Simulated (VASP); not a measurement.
# Cu5C2 in VASP: notebook, part 2 of 2

VASP 6.6.1. Earlier steps stand in the parts before.

## Step 4: Single point, PBE+D3(BJ)

Contents of INCAR:

```
SYSTEM = Cu5C2
ALGO = Normal
EDIFF = 1E-6
ENCUT = 520
GGA = PE
ISIF = 2
ISMEAR = -1
IVDW = 12
LASPH = .True.
LCHARG = .False.
LREAL = .False.
LWAVE = .False.
NBANDS = 40
NELM = 80
PREC = Accurate
SIGMA = 0.05
```

Contents of KPOINTS:

```
k-points
0
Gamma
  12 12 1
  0 0 0
```

Contents of POSCAR:

```
Cu5C2
1.0
    2.5560000000      0.0000000000      0.0000000000
   -1.2780000000      2.2135609321      0.0000000000
    0.0000000000      0.0000000000     24.7480000000
Cu C
5 2
Direct
    0.0000000000      0.0000000000      0.2626474867
    0.3333333333      0.6666666667      0.3469775335
    0.6666666667      0.3333333333      0.4313075804
    0.0000000000      0.0000000000      0.5156376273
    0.3333333333      0.6666666667      0.5999676742
    0.3333333333      0.6666666667      0.7373525133
    0.6666666667      0.3333333333      0.7373525133
```

Potentials or basis: VASP PAW PBE potentials, release 64 (Cu, C).

The run is started by

```console
> cat potpaw_PBE.64/Cu/POTCAR potpaw_PBE.64/C/POTCAR > POTCAR
> mpirun -np 1 vasp_std > vasp.out
```

OUTCAR:

```text
SYSTEM = Cu5C2
   EDIFF = 1E-6
   ENCUT = 520
   GGA = PE
   ISIF = 2
   ISMEAR = -1
   IVDW = 12
   LASPH = .True.
   LREAL = .False.
   NELM = 80
   PREC = Accurate
 IVDW          = 12

 ion  position               nearest neighbor table
   1  0.000  0.000  0.263-   2 2.56   2 2.56   2 2.56
   2  0.333  0.667  0.347-   1 2.56   1 2.56   1 2.56   3 2.56   3 2.56   3 2.56
   3  0.667  0.333  0.431-   2 2.56   4 2.56   2 2.56   4 2.56   4 2.56   2 2.56
   4  0.000  0.000  0.516-   3 2.56   5 2.56   3 2.56   5 2.56   3 2.56   5 2.56
   5  0.333  0.667  0.600-   4 2.56   4 2.56   4 2.56
   6  0.333  0.667  0.737-   7 1.48   7 1.48   7 1.48
   7  0.667  0.333  0.737-   6 1.48   6 1.48   6 1.48

  LATTYP: Found a hexagonal cell.
 ALAT       =     2.5560000000
 C/A-ratio  =     9.6823161189

  Lattice vectors:

 A1 = (   2.5560000000,   0.0000000000,   0.0000000000)
 A2 = (  -1.2780000000,   2.2135609321,   0.0000000000)
 A3 = (   0.0000000000,   0.0000000000,  24.7480000000)

Analysis of symmetry for initial positions (statically):
=====================================================================
 Subroutine PRICEL returns:
 Original cell was already a primitive cell.

 Routine SETGRP: Setting up the symmetry group for a
 hexagonal supercell.

 Subroutine GETGRP returns: Found  6 space group operations
 (whereof  6 operations were pure point group operations)
 out of a pool of 24 trial point group operations.

The static configuration has the point symmetry C_3v.

Analysis of symmetry for dynamics (positions and initial velocities):
=====================================================================
 Subroutine PRICEL returns:
 Original cell was already a primitive cell.

 Routine SETGRP: Setting up the symmetry group for a
 hexagonal supercell.

 Subroutine GETGRP returns: Found  6 space group operations
 (whereof  6 operations were pure point group operations)
 out of a pool of 24 trial point group operations.

The dynamic configuration has the point symmetry C_3v.

 Subroutine INISYM returns: Found  6 space group operations
 (whereof  6 operations are pure point group operations),
 and found     1 'primitive' translations

----------------------------------------------------------------------------------------

                                     Primitive cell

  volume of cell :     140.0208

  direct lattice vectors                    reciprocal lattice vectors
     2.556000000  0.000000000  0.000000000     0.391236307  0.225880387  0.000000000
    -1.278000000  2.213560932  0.000000000     0.000000000  0.451760774  0.000000000
     0.000000000  0.000000000 24.748000000     0.000000000  0.000000000  0.040407306

  length of vectors
     2.556000000  2.556000000 24.748000000     0.451760774  0.451760774  0.040407306

  position of ions in fractional coordinates (direct lattice)
     0.000000000  0.000000000  0.262647487
     0.333333333  0.666666667  0.346977534
     0.666666667  0.333333333  0.431307580
     0.000000000  0.000000000  0.515637627
     0.333333333  0.666666667  0.599967674
     0.333333333  0.666666667  0.737352513
     0.666666667  0.333333333  0.737352513

  ion indices of the primitive-cell ions
   primitive index   ion index
[... 37 lines left out ...]
  0.083333 -0.000000  0.000000      6.000000
  0.166667 -0.000000  0.000000      6.000000
  0.250000 -0.000000  0.000000      6.000000
  0.333333  0.000000  0.000000      6.000000
  0.416667  0.000000  0.000000      6.000000
[... 11 lines left out ...]
  0.333333  0.250000  0.000000     12.000000
  0.333333  0.333333  0.000000      2.000000
   k-points           NKPTS =     19   k-points in BZ     NKDIM =     19   number of bands    NBANDS=     40
   number of dos      NEDOS =    301   number of ions     NIONS =      7
   total plane-waves  NPLWV =  76800
   dimension x,y,z NGX =    20 NGY =   20 NGZ =  192
   dimension x,y,z NGXF=    40 NGYF=   40 NGZF=  384
   ions per type =               5   2
   NGX,Y,Z   is equivalent  to a cutoff of  13.01, 13.01, 12.90 a.u.
   NGXF,Y,Z  is equivalent  to a cutoff of  26.02, 26.02, 25.80 a.u.
 SYSTEM =  Cu5C2
   PREC   = accura    normal or accurate (medium, high low for compatibility)
   ISTART =      0    job   : 0-new  1-cont  2-samecut
   ICHARG =      2    charge: 1-file 2-atom 10-const
   ISPIN  =      1    spin polarized calculation?
   LNONCOLLINEAR =      F non collinear calculations
   LSORBIT =      F    spin-orbit coupling
   LASPH  =      T    aspherical Exc in radial PAW
   ENCUT  =  520.0 eV  38.22 Ry    6.18 a.u.   4.75  4.75 46.01*2*pi/ulx,y,z
   NELM   =     80;   NELMIN=  2; NELMDL= -5     # of ELM steps
   EDIFF  = 0.1E-05   stopping-criterion for ELM
   LREAL  =      F    real-space projection
   EDIFFG = 0.1E-04   stopping-criterion for IOM
   NSW    =      0    number of steps for IOM
   IBRION =     -1    ionic relax: 0-MD 1-quasi-New 2-CG
   NFREE  =      0    steps in history (QN), initial steepest desc. (CG)
   ISIF   =      2    stress and relaxation
   ISYM   =      2    0-nonsym 1-usesym 2-fastsym
   POTIM  = 0.5000    time-step for ionic-motion
   TEBEG  =    0.0;   TEEND  =   0.0 temperature during run
   PSTRESS=    0.0 pullay stress
   NELECT =      63.0000    total number of electrons
   NUPDOWN=      -1.0000    fix difference up-down
   EMIN   =  10.00;   EMAX   =-10.00  energy-range for DOS
   EFERMI =   0.00;   METHOD = LEGACY
   ISMEAR =    -1;   SIGMA  =   0.05  broadening in eV -4-tet -1-fermi 0-gaus
   EFERMI_NEDOS =   21; number of points for ismear=-14 and -15
   IALGO  =     38    algorithm
   IMIX   =      4    mixing-type and parameters
     AMIX     =   0.40;   BMIX     =  1.00
     AMIX_MAG =   1.60;   BMIX_MAG =  1.00
  volume/ion in A,a.u.               =      20.00       134.99
  Fermi-wavevector in a.u.,A,eV,Ry     =   1.254462  2.370590 21.411149  1.573675
  Thomas-Fermi vector in A             =   2.388266
   LORBIT       =      0    0 simple, 1 ext, 2 COOP (PROOUT), +10 PAW based schemes
   GGA     = PE    functional components
   LHFCALC =     F    Hartree Fock is set to
   AEXX    =    0.0000 exact exchange contribution
   IVDW    =    12    specifies the selected vdW correction
   LEPSILON=     F    determine dielectric tensor
   LRPA    =     F    only Hartree local field effects (RPA)
 non-spin polarized calculation
  energy-cutoff  :      520.00
  volume of cell :      140.02
 maximum number of plane-waves:      3801
 NGX is ok and might be reduce to    20
   NGX =  9   NGY =  9   NGZ = 93

 number of electron      63.0000006 magnetization

 Free energy of the ion-electron system (eV)
  ---------------------------------------------------
  ext. energy  EPLUGINS =         0.00000000
  ---------------------------------------------------
  free energy    TOTEN  =       -35.98942770 eV

  energy without entropy =      -35.97269197  energy(sigma->0) =      -35.98105984

 E-fermi :   1.7279     XC(G=0):  -7.4230

 val. band max:        1.6853551147   @ k =   0.1667   0.1667   0.0000
 cond. band min:       1.7628236080   @ k =   0.2500   0.0833   0.0000
 fundamental gap:      0.0774684933
 Fermi energy:         1.7279039788

 k-point     1 :       0.0000    0.0000    0.0000
  band No.  band energies     occupation
      1     -16.9935      2.00000
      2      -7.2669      2.00000
      3      -6.4344      2.00000
      4      -5.4418      2.00000
      5      -4.9839      2.00000
      6      -3.8207      2.00000
[... 806 lines left out ...]
     39       7.7178      0.00000
     40       8.3575      0.00000

------------------------ aborting loop because EDIFF is reached ----------------------------------------

 Edisp (eV)   -2.64553

 E8    (eV) :    -1.1219

  FORCE on cell =-STRESS in cart. coord.  units (eV):
  Direction    XX          YY          ZZ          XY          YZ          ZX
  --------------------------------------------------------------------------------------
  -------------------------------------------------------------------------------------
  Total      -7.25023    -7.25023    -2.21958     0.00000     0.00000     0.00000
  in kB     -82.96027   -82.96027   -25.39741     0.00000     0.00000     0.00000
  external pressure =      -63.77 kB  Pullay stress =        0.00 kB

 VOLUME and BASIS-vectors are now :
 -----------------------------------------------------------------------------
  energy-cutoff  :      520.00
  volume of cell :      140.02
      direct lattice vectors                 reciprocal lattice vectors
     2.556000000  0.000000000  0.000000000     0.391236307  0.225880387  0.000000000
    -1.278000000  2.213560932  0.000000000     0.000000000  0.451760774  0.000000000
     0.000000000  0.000000000 24.748000000     0.000000000  0.000000000  0.040407306

 POSITION                                       TOTAL-FORCE (eV/Angst)
 -----------------------------------------------------------------------------------
      0.00000      0.00000      6.50000        -0.000000      0.000000      0.161449
     -0.00000      1.47571      8.58700        -0.000000     -0.000000      0.102157
      1.27800      0.73785     10.67400         0.000000     -0.000000      0.007056
      0.00000      0.00000     12.76100        -0.000000     -0.000000     -0.068653
     -0.00000      1.47571     14.84800        -0.000000      0.000000     -0.119441
     -0.00000      1.47571     18.24800        -0.000000      0.000000     -0.051306
      1.27800      0.73785     18.24800        -0.000000     -0.000000     -0.031263
 -----------------------------------------------------------------------------------
    total drift:                                0.000002     -0.000001      0.000442

  FREE ENERGIE OF THE ION-ELECTRON SYSTEM (eV)
  ---------------------------------------------------
  free  energy   TOTEN  =       -38.6349559295 eV

  energy  without entropy=      -38.6182202058  energy(sigma->0) =      -38.62658807
```

Wall time 1.9 min (1 thread of Intel Xeon 6975P-C (Granite Rapids), shared host); peak memory 0.31 GiB.

Results:

```yaml
Free_energy: -38.6350 eV
Largest_force: 0.161 eV/Å
Band_gap_on_the_k_mesh: none (metal or under the smearing width)
Dispersion_energy_per_atom: -0.378 eV
```

Forces in eV/Å, atoms in the order of the input:
```
Cu   0.000  0.000  0.161
Cu   0.000  0.000  0.102
Cu   0.000  0.000  0.007
Cu   0.000  0.000 -0.069
Cu   0.000  0.000 -0.119
C    0.000  0.000 -0.051
C    0.000  0.000 -0.031
```

Levels at points of the mesh, in eV from the Fermi level:
```tsv
k point	band 28	band 29	band 30	band 31	band 32	band 33	band 34	band 35	band 36	band 37
(0.00, 0.00, 0.00)	-1.90	-1.90	-1.69	-1.69	-1.59	-1.59	-0.90	-0.18	3.94	4.39
(0.50, 0.00, 0.00)	-1.36	-1.35	-0.35	0.49	1.06	1.35	1.54	1.75	4.17	4.96
```

## Step 5: Single point, PBE+D4

INCAR: that of step 4 with these lines changed.

```diff
@@ -7,3 +7,3 @@
 ISMEAR = -1
-IVDW = 12
+IVDW = 13
 LASPH = .True.
```

KPOINTS is that of step 4.

POSCAR is that of step 4.

The run is started by

```console
> cat potpaw_PBE.64/Cu/POTCAR potpaw_PBE.64/C/POTCAR > POTCAR
> mpirun -np 1 vasp_std > vasp.out
```

It took 1.9 min on 1 thread of Intel Xeon 6975P-C (Granite Rapids), shared host; peak memory 0.3 GiB.

It converged, with:

```
Free energy                : -38.6563 eV
Largest force              : 0.160 eV/Å
Band gap on the k mesh     : none (metal or under the smearing width)
Dispersion energy per atom : -0.381 eV
```

Forces on the atoms (eV/Å):
```
Cu   0.000  0.000  0.160
Cu   0.000  0.000  0.086
Cu   0.000  0.000  0.002
Cu   0.000  0.000 -0.066
Cu   0.000  0.000 -0.106
C    0.000  0.000 -0.048
C    0.000  0.000 -0.028
```

Levels at points of the mesh, in eV from the Fermi level:
| k point | band 29 | band 30 | band 31 | band 32 | band 33 | band 34 | band 35 | band 36 |
| --- | --- | --- | --- | --- | --- | --- | --- | --- |
| (0.00, 0.00, 0.00) | -1.90 | -1.69 | -1.69 | -1.59 | -1.59 | -0.90 | -0.18 | 3.94 |
| (0.50, 0.00, 0.00) | -1.35 | -0.35 | 0.49 | 1.06 | 1.35 | 1.54 | 1.75 | 4.17 |

## Step 6: Single point, PBE+TS

INCAR: that of step 5 with these lines changed.

```diff
@@ -7,3 +7,3 @@
 ISMEAR = -1
-IVDW = 13
+IVDW = 2
 LASPH = .True.
```

KPOINTS is that of step 5.

POSCAR is that of step 5.

Potentials or basis: VASP PAW PBE potentials, release 64 (Cu, C).

The run is started by

```console
> cat potpaw_PBE.64/Cu/POTCAR potpaw_PBE.64/C/POTCAR > POTCAR
> mpirun -np 1 vasp_std > vasp.out
```

Wall time 2 min (1 thread of Intel Xeon 6975P-C (Granite Rapids), shared host); peak memory 0.3 GiB.

Results (log left out):

- Free energy: -38.4626 eV
- Largest force: 0.168 eV/Å
- Band gap on the k mesh: none (metal or under the smearing width)
- Hirshfeld charges: Cu -0.01, +0.01, -0.00; C -0.01 e
- Dispersion energy per atom: -0.353 eV

Forces on the atoms (eV/Å):
```
Cu   0.000  0.000  0.167
Cu   0.000  0.000  0.168
Cu   0.000  0.000  0.008
Cu   0.000  0.000 -0.130
Cu   0.000  0.000 -0.152
C    0.000  0.000 -0.053
C    0.000  0.000 -0.008
```

Levels at points of the mesh, in eV from the Fermi level:
```csv
k point,band 28,band 29,band 30,band 31,band 32,band 33,band 34,band 35,band 36,band 37
"(0.00, 0.00, 0.00)",-1.90,-1.90,-1.69,-1.69,-1.59,-1.59,-0.90,-0.18,3.94,4.39
"(0.50, 0.00, 0.00)",-1.36,-1.35,-0.35,0.49,1.06,1.35,1.54,1.75,4.17,4.96
```

Caveat: atom-pairwise D2, TS and ULG terms overbind metals.

## Step 7: Summary

| level | potentials or basis | gap on the mesh (eV) | largest force (eV/Å) |
| --- | --- | --- | --- |
| LDA | VASP PAW LDA potentials, release 64 (Cu, C) | none | 0.49 |
| PBE | VASP PAW PBE potentials, release 64 (Cu, C) | none | 0.05 |
| PBE+D3(BJ) | VASP PAW PBE potentials, release 64 (Cu, C) | none | 0.16 |
| PBE+D4 | VASP PAW PBE potentials, release 64 (Cu, C) | none | 0.16 |
| PBE+TS | VASP PAW PBE potentials, release 64 (Cu, C) | none | 0.17 |

Alike in all rows: task single point; no spin polarisation; cell as given; k mesh 12 × 12 × 1; cutoff (eV) 520; smearing fermi-dirac 0.05 eV.

Caveats: atom-pairwise D2, TS and ULG terms overbind metals (some runs).

Total energies depend on the potentials used, so only differences within one code and one set of settings carry meaning.
